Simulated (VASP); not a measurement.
Wanted: the native input for a VASP 6.6.1 run.

| Item | Value |
| --- | --- |
| Task | single point |
| Functional | PBE |
| Potentials or basis | VASP PAW PBE potentials, release 64 (Ni, C) |
| Cutoff | 520 eV |
| k mesh | 12 × 12 × 1 |
| Occupations | fermi-dirac, width 0.05 eV |
| Spin | collinear spin, ferromagnetic start |
| Starting moments | [1.0, 1.0, 1.0, 1.0, 1.0, 0.0, 0.0] μB |
| Further INCAR settings | ALGO = Normal; EDIFF = 1e-07; NBANDS = 42 |

The structure of Ni5C2 lies in POSCAR:

```
Ni5C2
1.0
    2.4920000000      0.0000000000      0.0000000000
   -1.2460000000      2.1581353062      0.0000000000
    0.0000000000      0.0000000000     23.1860000000
Ni C
5 2
Direct
    0.0000000000      0.0000000000      0.2803415854
    0.3333333333      0.6666666667      0.3680669369
    0.6666666667      0.3333333333      0.4557922884
    0.0000000000      0.0000000000      0.5435176400
    0.3333333333      0.6666666667      0.6312429915
    0.3333333333      0.6666666667      0.7196584146
    0.6666666667      0.3333333333      0.7196584146
```

The cell was built by a generator and needn't be a form met in nature.

These files were run (other wordings do the same):

INCAR

```
  ALGO = Normal
  EDIFF = 1E-7
  ENCUT = 520
  GGA = PE
  ISIF = 2
  ISMEAR = -1
  ISPIN = 2
  LASPH = True
  LCHARG = True
  LELF = True
  LMAXMIX = 4
  LORBIT = 11
  LREAL = False
  LVACPOTAV = True
  LVHAR = True
  LWAVE = False
  MAGMOM = 1 1 1 1 1 0 0
  NBANDS = 42
  NELM = 100
  PREC = Accurate
  SIGMA = 0.05
```

KPOINTS

```
k-points
0
Gamma
  12 12 1
```

Potentials or basis: VASP PAW PBE potentials, release 64 (Ni, C).

Command:

```bash
$ cat potpaw_PBE.64/Ni/POTCAR potpaw_PBE.64/C/POTCAR > POTCAR
$ mpirun -np 1 vasp_std > vasp.out
```

Results of the run:

```json
{
  "Largest force": "0.371 eV/Å",
  "Band gap on the k mesh": "none (metal or under the smearing width)",
  "Net moment": "3.13 μB per cell",
  "Site moments": "Ni +0.69, +0.70, +0.66, +0.62, +0.51; C -0.02, +0.04 μB",
  "Valence electrons inside the program's atomic spheres": "Ni 9.17, 9.29, 9.30, 9.36; C 2.65, 2.61"
}
```

Run time: 9.9 min on 1 thread of Intel(R) Xeon(R) Platinum 8488C (Sapphire Rapids), on a shared host, peak memory 0.37 GiB.
